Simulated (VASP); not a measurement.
Input:

```xyz
8
Lattice="10.8594 0.0000 0.0000 0.0000 3.6294 0.0000 0.0000 0.0000 4.5561" Properties=species:S:1:pos:R:3 pbc="T T T"
Ge     9.4722     0.9074     1.6716
Ge     1.3873     2.7221     2.8845
Ge     6.8170     2.7221     3.9497
Ge     4.0424     0.9074     0.6065
S      7.1111     0.9074     2.3455
S      3.7484     2.7221     2.2107
S      9.1781     2.7221     0.0674
S      1.6814     0.9074     4.4888
```

The numbers are results of LDA (Ceperley-Alder, Perdew-Zunger), VASP's LDA PAW potentials (set 64) (plane waves; VASP 6.6.1), not measurements. Numerical set-up: 300 eV cut-off, 2×5×4 Γ-centred mesh, Fermi-Dirac smearing of 0.050 eV, potentials Ge_d S.

At this cut-off the stress carries a Pulay error, which pulls relaxed volumes low.

Problem. Give the stress tensor in GPa (positive for a compressed cell).

Solution. 
```
-4.82   0.00   0.00
 0.00  -4.74   0.00
 0.00   0.00  -5.18
```
The pressure is its mean diagonal, -4.91 GPa.

The structure comes from a computed database's GeS entry, a phase known from measurement. The cell was not relaxed at this level.
